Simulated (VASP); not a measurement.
The input files of a VASP run:

KPOINTS:
```
Automatic
0
Gamma
 8 8 8
0 0 0
```

File POSCAR:
```
CaSe
1.0
  0.0000000000   2.9377318021   2.9377318021
  2.9377318021   0.0000000000   2.9377318021
  2.9377318021   2.9377318021   0.0000000000
Ca Se
1 1
Cart
  0.0000000000   0.0000000000   0.0000000000
  2.9377318021   2.9377318021   2.8877318019
```

**INCAR**
```
ALGO  =  Normal
EDIFF  =  1E-7
ENCUT  =  480
GGA  =  PS
ISIF  =  2
ISMEAR  =  0
LASPH  =  .TRUE.
LCHARG  =  .FALSE.
LMAXMIX  =  4
LREAL  =  .FALSE.
LWAVE  =  .FALSE.
NELM  =  100
PREC  =  Accurate
SIGMA  =  0.05
SYSTEM  =  CaSe
```

POTCAR, in this order: Ca_sv Se (PBE.64 set). Program: vasp_std.

Q: Write an equivalent input for Quantum ESPRESSO's pw.x.

A: One equivalent input (not run):
```
&CONTROL
  calculation = 'scf'
  pseudo_dir = './pseudo'
  outdir = './out'
  tprnfor = .true.
  tstress = .true.
/
&SYSTEM
  ibrav = 0
  nat = 2
  ntyp = 2
  ecutwfc = 86
  occupations = 'smearing'
  smearing = 'gaussian'
  degauss = 0.003675
  input_dft = 'pbesol'
/
&ELECTRONS
  conv_thr = 7.3e-09
  electron_maxstep = 100
/
ATOMIC_SPECIES
  Ca 40.078 Ca.upf
  Se 78.971 Se.upf
CELL_PARAMETERS angstrom
     0.0000000    2.9377318    2.9377318
     2.9377318    0.0000000    2.9377318
     2.9377318    2.9377318    0.0000000
ATOMIC_POSITIONS crystal
  Ca   0.0000000  0.0000000  0.0000000
  Se   0.4914900  0.4914900  0.5085100
K_POINTS automatic
  8 8 8 0 0 0
```
Limits of the translation: the potentials are each code's own (VASP's PAW set, PseudoDojo norm-conserving files in pw.x), so ENCUT and ecutwfc are chosen apart and not converted; conv_thr bounds pw.x's estimated SCF error, while EDIFF bounds the energy change between steps.

The compound is CaSe in the rock salt structure. This cell was strained or had an atom moved on purpose.
